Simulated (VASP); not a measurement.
# Sn2Te2PbSe (I4/mmm) in VASP: notebook

The runs below take Sn2Te2PbSe through single point, with PBEsol.

Program: VASP 6.6.1. These are calculated values, not measurements. Logs are shortened: lines on timing, memory, paths and dates and some standing lists are left out, and cuts for length are marked.

## Step 1: The cell of the first run

The structure is tetragonal, space group I4/mmm (No. 139). The conventional cell has a = 4.417 Å, b = 4.417 Å, c = 18.740 Å, α = 90.00°, β = 90.00°, γ = 90.00°. Within 4.1 Å of Pb (site symmetry 4/mmm) lie 4 Se at 3.12 Å and 2 Te at 3.12 Å. Se (site symmetry 4/mmm) has 4 Pb at 3.12 Å and 2 Sn at 3.12 Å within 4.1 Å. Within 4.1 Å of Sn (site symmetry 4mm) lie 5 Te at 3.12 Å and 1 Se at 3.12 Å. Te (site symmetry 4mm) has 5 Sn at 3.12 Å and 1 Pb at 3.12 Å within 4.1 Å.

## Step 2: Single point, PBEsol

Input file INCAR:

```
SYSTEM = Sn2Te2PbSe
ALGO = Normal
EDIFF = 1E-6
ENCUT = 520
GGA = PS
ISIF = 2
ISMEAR = 0
LASPH = .TRUE.
LCHARG = .TRUE.
LELF = .TRUE.
LREAL = .FALSE.
LVHAR = .TRUE.
LWAVE = .FALSE.
NBANDS = 39
NELM = 100
PREC = Accurate
SIGMA = 0.1
```

Input file KPOINTS:

```
k-points
0
G
  4 4 4
  0 0 0
```

Input file POSCAR:

```
Sn2Te2PbSe
1.0
    3.1233300000      3.1233300000      0.0000000000
   -3.1233300000      3.1233300000      0.0000000000
    3.1233300000      0.0000000000      9.3700000000
Pb Se Sn Te
1 1 2 2
Direct
    0.0000000000      0.0000000000      0.0000000000
    0.5000000000      0.5000000000      0.0000000000
    0.3333330000      0.6666670000      0.3333330000
    0.6666670000      0.3333330000      0.6666670000
    0.8333330000      0.1666670000      0.3333330000
    0.1666670000      0.8333330000      0.6666670000
```

Potentials or basis: VASP PAW PBE potentials, release 64 (Pb_d, Se, Sn_d, Te).

Command:

```
cat potpaw_PBE.64/Pb_d/POTCAR potpaw_PBE.64/Se/POTCAR potpaw_PBE.64/Sn_d/POTCAR potpaw_PBE.64/Te/POTCAR > POTCAR
mpirun -np 1 vasp_std > vasp.out
```

OUTCAR:

```text
SYSTEM = Sn2Te2PbSe
   EDIFF = 1E-6
   ENCUT = 520
   GGA = PS
   ISIF = 2
   ISMEAR = 0
   LASPH = .TRUE.
   LREAL = .FALSE.
   NELM = 100
   PREC = Accurate

 ion  position               nearest neighbor table
   1  0.000  0.000  0.000-   2 3.12   2 3.12   2 3.12   2 3.12   6 3.12   5 3.12
   2  0.500  0.500  0.000-   1 3.12   1 3.12   1 3.12   1 3.12   4 3.12   3 3.12
   3  0.333  0.667  0.333-   5 3.12   5 3.12   5 3.12   5 3.12   2 3.12   6 3.12
   4  0.667  0.333  0.667-   6 3.12   6 3.12   6 3.12   6 3.12   2 3.12   5 3.12
   5  0.833  0.167  0.333-   3 3.12   3 3.12   3 3.12   3 3.12   1 3.12   4 3.12
   6  0.167  0.833  0.667-   4 3.12   4 3.12   4 3.12   4 3.12   1 3.12   3 3.12

  LATTYP: Found a body centered tetragonal cell.
 ALAT       =     4.4170556458
 C/A-ratio  =     4.2426452150

  Lattice vectors:

 A1 = (   3.1233300000,   0.0000000000,  -9.3700000000)
 A2 = (  -3.1233300000,   0.0000000000,  -9.3700000000)
 A3 = (   0.0000000000,   3.1233300000,   9.3700000000)

Analysis of symmetry for initial positions (statically):
=====================================================================
 Subroutine PRICEL returns:
 Original cell was already a primitive cell.

 Routine SETGRP: Setting up the symmetry group for a
 body centered tetragonal supercell.

 Subroutine GETGRP returns: Found 16 space group operations
 (whereof 16 operations were pure point group operations)
 out of a pool of 16 trial point group operations.

The static configuration has the point symmetry D_4h.

Analysis of symmetry for dynamics (positions and initial velocities):
=====================================================================
 Subroutine PRICEL returns:
 Original cell was already a primitive cell.

 Routine SETGRP: Setting up the symmetry group for a
 body centered tetragonal supercell.

 Subroutine GETGRP returns: Found 16 space group operations
 (whereof 16 operations were pure point group operations)
 out of a pool of 16 trial point group operations.

The dynamic configuration has the point symmetry D_4h.

 Subroutine INISYM returns: Found 16 space group operations
 (whereof 16 operations are pure point group operations),
 and found     1 'primitive' translations

----------------------------------------------------------------------------------------

                                     Primitive cell

  volume of cell :     182.8123

  direct lattice vectors                    reciprocal lattice vectors
     3.123330000  3.123330000  0.000000000     0.160085550  0.160085550 -0.053361793
    -3.123330000  3.123330000  0.000000000    -0.160085550  0.160085550  0.053361793
     3.123330000  0.000000000  9.370000000     0.000000000  0.000000000  0.106723586

  length of vectors
     4.417055646  4.417055646  9.876846171     0.232598898  0.232598898  0.106723586

  position of ions in fractional coordinates (direct lattice)
     0.000000000  0.000000000  0.000000000
     0.500000000  0.500000000  0.000000000
     0.333333000  0.666667000  0.333333000
     0.666667000  0.333333000  0.666667000
     0.833333000  0.166667000  0.333333000
     0.166667000  0.833333000  0.666667000

  ion indices of the primitive-cell ions
   primitive index   ion index
                 1           1
                 2           2
                 3           3
                 4           4
                 5           5
                 6           6

----------------------------------------------------------------------------------------

 KPOINTS: k-points

Automatic generation of k-mesh.
 Grid dimensions read from file:
 generate k-points for:    4    4    4

 Generating k-lattice:

  Cartesian coordinates                     Fractional coordinates (reciprocal lattice)
     0.040021387  0.040021387 -0.013340448     0.250000000  0.000000000  0.000000000
    -0.040021387  0.040021387  0.013340448     0.000000000  0.250000000  0.000000000
     0.000000000  0.000000000  0.026680896     0.000000000  0.000000000  0.250000000

  Length of vectors
     0.058149725  0.058149725  0.026680896

  Shift w.r.t. Gamma in fractional coordinates (k-lattice)
     0.000000000  0.000000000  0.000000000

 Subroutine IBZKPT returns following result:
 ===========================================

 Found     13 irreducible k-points:

 Following reciprocal coordinates:
            Coordinates               Weight
  0.000000  0.000000  0.000000      1.000000
  0.250000  0.000000 -0.000000      8.000000
  0.500000  0.000000 -0.000000      4.000000
  0.250000  0.250000  0.000000      4.000000
  0.500000  0.250000 -0.000000     16.000000
 -0.250000  0.250000  0.000000      8.000000
  0.500000  0.500000  0.000000      2.000000
  0.000000  0.000000  0.250000      2.000000
  0.500000  0.000000  0.250000      4.000000
 -0.250000  0.000000  0.250000      8.000000
 -0.250000  0.250000  0.250000      4.000000
  0.500000  0.500000  0.250000      2.000000
  0.000000  0.000000  0.500000      1.000000
   k-points           NKPTS =     13   k-points in BZ     NKDIM =     13   number of bands    NBANDS=     39
   number of dos      NEDOS =    301   number of ions     NIONS =      6
   total plane-waves  NPLWV = 103680
   dimension x,y,z NGX =    36 NGY =   36 NGZ =   80
   dimension x,y,z NGXF=    72 NGYF=   72 NGZF=  160
   ions per type =               1   1   2   2
   NGX,Y,Z   is equivalent  to a cutoff of  13.55, 13.55, 13.47 a.u.
   NGXF,Y,Z  is equivalent  to a cutoff of  27.10, 27.10, 26.93 a.u.
 SYSTEM =  Sn2Te2PbSe
   PREC   = accura    normal or accurate (medium, high low for compatibility)
   ISTART =      0    job   : 0-new  1-cont  2-samecut
   ICHARG =      2    charge: 1-file 2-atom 10-const
   ISPIN  =      1    spin polarized calculation?
   LNONCOLLINEAR =      F non collinear calculations
   LSORBIT =      F    spin-orbit coupling
   LASPH  =      T    aspherical Exc in radial PAW
   ENCUT  =  520.0 eV  38.22 Ry    6.18 a.u.   8.21  8.21 18.36*2*pi/ulx,y,z
   NELM   =    100;   NELMIN=  2; NELMDL= -5     # of ELM steps
   EDIFF  = 0.1E-05   stopping-criterion for ELM
   LREAL  =      F    real-space projection
   EDIFFG = 0.1E-04   stopping-criterion for IOM
   NSW    =      0    number of steps for IOM
   IBRION =     -1    ionic relax: 0-MD 1-quasi-New 2-CG
   NFREE  =      0    steps in history (QN), initial steepest desc. (CG)
   ISIF   =      2    stress and relaxation
   ISYM   =      2    0-nonsym 1-usesym 2-fastsym
   POTIM  = 0.5000    time-step for ionic-motion
   TEBEG  =    0.0;   TEEND  =   0.0 temperature during run
   PSTRESS=    0.0 pullay stress
   NELECT =      60.0000    total number of electrons
   NUPDOWN=      -1.0000    fix difference up-down
   EMIN   =  10.00;   EMAX   =-10.00  energy-range for DOS
   EFERMI =   0.00;   METHOD = LEGACY
   ISMEAR =     0;   SIGMA  =   0.10  broadening in eV -4-tet -1-fermi 0-gaus
   EFERMI_NEDOS =   21; number of points for ismear=-14 and -15
   IALGO  =     38    algorithm
   IMIX   =      4    mixing-type and parameters
     AMIX     =   0.40;   BMIX     =  1.00
     AMIX_MAG =   1.60;   BMIX_MAG =  1.00
  volume/ion in A,a.u.               =      30.47       205.61
  Fermi-wavevector in a.u.,A,eV,Ry     =   1.129250  2.133973 17.350228  1.275206
  Thomas-Fermi vector in A             =   2.265943
   LORBIT       =      0    0 simple, 1 ext, 2 COOP (PROOUT), +10 PAW based schemes
   GGA     = PS    functional components
   LHFCALC =     F    Hartree Fock is set to
   AEXX    =    0.0000 exact exchange contribution
   IVDW    =     0    specifies the selected vdW correction
   LEPSILON=     F    determine dielectric tensor
   LRPA    =     F    only Hartree local field effects (RPA)
 non-spin polarized calculation
 Gauss-broadening in eV      SIGMA  =   0.10
  energy-cutoff  :      520.00
  volume of cell :      182.81
 maximum number of plane-waves:      4954
 NGX is ok and might be reduce to    36
   NGX = 17   NGY = 17   NGZ = 37

 number of electron      60.0000018 magnetization

 Free energy of the ion-electron system (eV)
  ---------------------------------------------------
  ext. energy  EPLUGINS =         0.00000000
  ---------------------------------------------------
  free energy    TOTEN  =       -25.47062879 eV

  energy without entropy =      -25.46431473  energy(sigma->0) =      -25.46747176

 E-fermi :   6.2073     XC(G=0):  -9.6691

 val. band max:        6.1739353931   @ k =   0.5000   0.0000  -0.0000
 cond. band min:       6.2407747988   @ k =   0.5000   0.0000  -0.0000
 fundamental gap:      0.0668394057
 Fermi energy:         6.2073344678

 k-point     1 :       0.0000    0.0000    0.0000
  band No.  band energies     occupation
      1     -15.4895      2.00000
      2     -15.4797      2.00000
      3     -15.4779      2.00000
      4     -15.4752      2.00000
      5     -15.4732      2.00000
      6     -15.4710      2.00000
[... 31 lines left out ...]
     38      10.6470      0.00000
     39      10.6554      0.00000

 k-point     2 :       0.2500    0.0000   -0.0000
  band No.  band energies     occupation
      1     -15.4859      2.00000
      2     -15.4813      2.00000
      3     -15.4795      2.00000
      4     -15.4791      2.00000
      5     -15.4698      2.00000
      6     -15.4679      2.00000
[... 31 lines left out ...]
     38       9.5314      0.00000
     39      10.4865      0.00000

 k-point     3 :       0.5000    0.0000   -0.0000
  band No.  band energies     occupation
      1     -15.4841      2.00000
      2     -15.4841      2.00000
      3     -15.4813      2.00000
      4     -15.4808      2.00000
      5     -15.4683      2.00000
      6     -15.4682      2.00000
[... 31 lines left out ...]
     38       9.3493      0.00000
     39      10.1292      0.00000

 k-point     4 :       0.2500    0.2500    0.0000
  band No.  band energies     occupation
      1     -15.4865      2.00000
      2     -15.4859      2.00000
      3     -15.4795      2.00000
      4     -15.4770      2.00000
      5     -15.4700      2.00000
      6     -15.4665      2.00000
[... 31 lines left out ...]
     38      10.4503      0.00000
     39      10.6001      0.00000

 k-point     5 :       0.5000    0.2500   -0.0000
  band No.  band energies     occupation
      1     -15.4901      2.00000
      2     -15.4900      2.00000
      3     -15.4769      2.00000
      4     -15.4763      2.00000
      5     -15.4698      2.00000
      6     -15.4697      2.00000
[... 31 lines left out ...]
     38      10.4219      0.00000
     39      10.5666      0.00000

 k-point     6 :      -0.2500    0.2500    0.0000
  band No.  band energies     occupation
      1     -15.4866      2.00000
      2     -15.4859      2.00000
      3     -15.4797      2.00000
      4     -15.4766      2.00000
      5     -15.4700      2.00000
      6     -15.4665      2.00000
[... 31 lines left out ...]
     38      10.5665      0.00000
     39      10.6521      0.00000

 k-point     7 :       0.5000    0.5000    0.0000
  band No.  band energies     occupation
      1     -15.4952      2.00000
      2     -15.4951      2.00000
      3     -15.4739      2.00000
      4     -15.4733      2.00000
      5     -15.4716      2.00000
      6     -15.4716      2.00000
[... 31 lines left out ...]
     38      11.5711      0.00000
     39      11.7051      0.00000

 k-point     8 :       0.0000    0.0000    0.2500
  band No.  band energies     occupation
      1     -15.4899      2.00000
      2     -15.4794      2.00000
      3     -15.4779      2.00000
      4     -15.4752      2.00000
      5     -15.4732      2.00000
      6     -15.4710      2.00000
[... 31 lines left out ...]
     38      10.2727      0.00000
     39      11.1207      0.00000

 k-point     9 :       0.5000    0.0000    0.2500
  band No.  band energies     occupation
      1     -15.4841      2.00000
      2     -15.4841      2.00000
      3     -15.4813      2.00000
      4     -15.4808      2.00000
      5     -15.4683      2.00000
      6     -15.4682      2.00000
[... 31 lines left out ...]
     38       8.2566      0.00000
     39      10.4329      0.00000

 k-point    10 :      -0.2500    0.0000    0.2500
  band No.  band energies     occupation
      1     -15.4864      2.00000
      2     -15.4813      2.00000
      3     -15.4795      2.00000
      4     -15.4787      2.00000
      5     -15.4698      2.00000
      6     -15.4679      2.00000
[... 31 lines left out ...]
     38       9.4816      0.00000
     39      10.6390      0.00000

 k-point    11 :      -0.2500    0.2500    0.2500
  band No.  band energies     occupation
      1     -15.4867      2.00000
      2     -15.4858      2.00000
      3     -15.4799      2.00000
      4     -15.4764      2.00000
      5     -15.4700      2.00000
      6     -15.4665      2.00000
[... 31 lines left out ...]
     38      10.9033      0.00000
     39      10.9138      0.00000

 k-point    12 :       0.5000    0.5000    0.2500
  band No.  band energies     occupation
      1     -15.4951      2.00000
      2     -15.4951      2.00000
      3     -15.4739      2.00000
      4     -15.4733      2.00000
      5     -15.4716      2.00000
      6     -15.4716      2.00000
[... 31 lines left out ...]
     38      11.4899      0.00000
     39      11.4899      0.00000

 k-point    13 :       0.0000    0.0000    0.5000
  band No.  band energies     occupation
      1     -15.4902      2.00000
      2     -15.4790      2.00000
      3     -15.4779      2.00000
      4     -15.4752      2.00000
      5     -15.4733      2.00000
      6     -15.4710      2.00000
[... 31 lines left out ...]
     38       9.9814      0.00000
     39      10.6562      0.00000

------------------------ aborting loop because EDIFF is reached ----------------------------------------

  FORCE on cell =-STRESS in cart. coord.  units (eV):
  Direction    XX          YY          ZZ          XY          YZ          ZX
  --------------------------------------------------------------------------------------
  -------------------------------------------------------------------------------------
  Total       -0.6461298     -0.6461298     -0.5531058      0.0000000     -0.0000000      0.0000000
  in kB       -5.6627192     -5.6627192     -4.8474510      0.0000000     -0.0000000      0.0000000
  external PRESSURE =      -5.3909631 kB  Pullay stress =       0.0000000 kB

 VOLUME and BASIS-vectors are now :
 -----------------------------------------------------------------------------
  energy-cutoff  :      520.00
  volume of cell :      182.81
      direct lattice vectors                 reciprocal lattice vectors
     3.123330000  3.123330000  0.000000000     0.160085550  0.160085550 -0.053361793
    -3.123330000  3.123330000  0.000000000    -0.160085550  0.160085550  0.053361793
     3.123330000  0.000000000  9.370000000     0.000000000  0.000000000  0.106723586

 POSITION                                       TOTAL-FORCE (eV/Angst)
 -----------------------------------------------------------------------------------
      0.00000      0.00000      0.00000         0.000000      0.000000      0.000000
      0.00000      3.12333      0.00000        -0.000000     -0.000000      0.000000
     -0.00000      3.12333      3.12333         0.000000      0.000000     -0.303766
      3.12333      3.12333      6.24667        -0.000000      0.000000      0.303766
      3.12333      3.12333      3.12333        -0.000000      0.000000      0.295766
      0.00000      3.12333      6.24667         0.000000      0.000000     -0.295766
 -----------------------------------------------------------------------------------
    total drift:                                0.000000      0.000000      0.000000

  FREE ENERGIE OF THE ION-ELECTRON SYSTEM (eV)
  ---------------------------------------------------
  free  energy   TOTEN  =       -25.4706287884 eV

  energy  without entropy=      -25.4643147342  energy(sigma->0) =      -25.46747176
```

Wall time 63 s (1 thread of Intel Xeon Platinum 8488C (Sapphire Rapids), shared host); peak memory 0.37 GiB.

What came out:

| Item | Value |
| --- | --- |
| Free energy | -25.4706 eV |
| Pressure | -0.5 GPa |
| Largest force | 0.304 eV/Å |
| Band gap on the k mesh | 0.07 eV |

Forces in eV/Å, atoms in the order of the input:
```
Pb   0.000  0.000  0.000
Se   0.000  0.000  0.000
Sn   0.000  0.000 -0.304
Sn   0.000  0.000  0.304
Te   0.000  0.000  0.296
Te   0.000  0.000 -0.296
```

Stress tensor (GPa, compression positive):
```
-0.57  0.00  0.00
 0.00 -0.57  0.00
 0.00  0.00 -0.48
```

Caveat: the PAW data sets were made with another functional, which shifts forces and pressure a little; spin-orbit coupling is left out, which moves the levels of the heavy elements. A k mesh can miss the band edges.

## Step 3: Single point, PBEsol

This run uses another cell than the first one, of 30.16 Å³/atom.

Input file INCAR:

```
SYSTEM = Sn2Te2PbSe
PREC = Accurate
ENCUT = 520
EDIFF = 1E-6
ISMEAR = 0
SIGMA = 0.01
LREAL = .False.
LASPH = .True.
NELM = 80
ALGO = Normal
ISIF = 2
LWAVE = .False.
LCHARG = .False.
GGA = PS
NBANDS = 39
```

Input file KPOINTS:

```
regular mesh
0
Gamma
  8 8 8
  0 0 0
```

Input file POSCAR:

```
Sn2Te2PbSe
1.0
    3.1135444603      3.1135444603      0.0000000000
   -3.1135444603      3.1135444603      0.0000000000
    3.1135444603      0.0000000000      9.3343376739
Pb Se Sn Te
1 1 2 2
Direct
    0.0000000000      0.0000000000      0.0000000000
    0.5000000000      0.5000000000      0.0000000000
    0.3401045489      0.6598954511      0.3197909022
    0.6598954511      0.3401045489      0.6802090978
    0.8290708681      0.1709291319      0.3418582638
    0.1709291319      0.8290708681      0.6581417362
```

Potentials or basis: VASP PAW PBE potentials, release 64 (Pb_d, Se, Sn_d, Te).

Command:

```
cat potpaw_PBE.64/Pb_d/POTCAR potpaw_PBE.64/Se/POTCAR potpaw_PBE.64/Sn_d/POTCAR potpaw_PBE.64/Te/POTCAR > POTCAR
mpirun -np 1 vasp_std > vasp.out
```

It took 4.7 min on 1 thread of Intel Xeon Platinum 8488C (Sapphire Rapids), shared host; peak memory 0.6 GiB.

It converged, with:

| Item | Value |
| --- | --- |
| Free energy | -25.5168 eV |
| Pressure | 0.0 GPa |
| Band gap on the k mesh | 0.13 eV |

Levels at points of the mesh, in eV from the valence-band top:
| k point | band 26 | band 27 | band 28 | band 29 | band 30 | band 31 | band 32 | band 33 | band 34 | band 35 |
| --- | --- | --- | --- | --- | --- | --- | --- | --- | --- | --- |
| (0.00, 0.00, 0.00) | -3.18 | -3.18 | -1.97 | -1.97 | -1.95 | 2.73 | 3.15 | 3.43 | 3.83 | 3.83 |
| (0.50, 0.00, 0.00) | -1.63 | -1.53 | -1.22 | -0.53 | -0.05 | 0.27 | 0.75 | 0.76 | 1.08 | 1.16 |
| (0.50, 0.50, 0.00) | -4.12 | -3.59 | -3.53 | -1.78 | -1.71 | 2.40 | 2.45 | 2.49 | 3.42 | 3.84 |
| (0.00, 0.00, 0.50) | -2.56 | -2.35 | -2.35 | -1.02 | -0.37 | 0.95 | 1.63 | 2.53 | 3.83 | 3.85 |

Caveat: the PAW data sets were made with another functional, which shifts forces and pressure a little; spin-orbit coupling is left out, which moves the levels of the heavy elements.
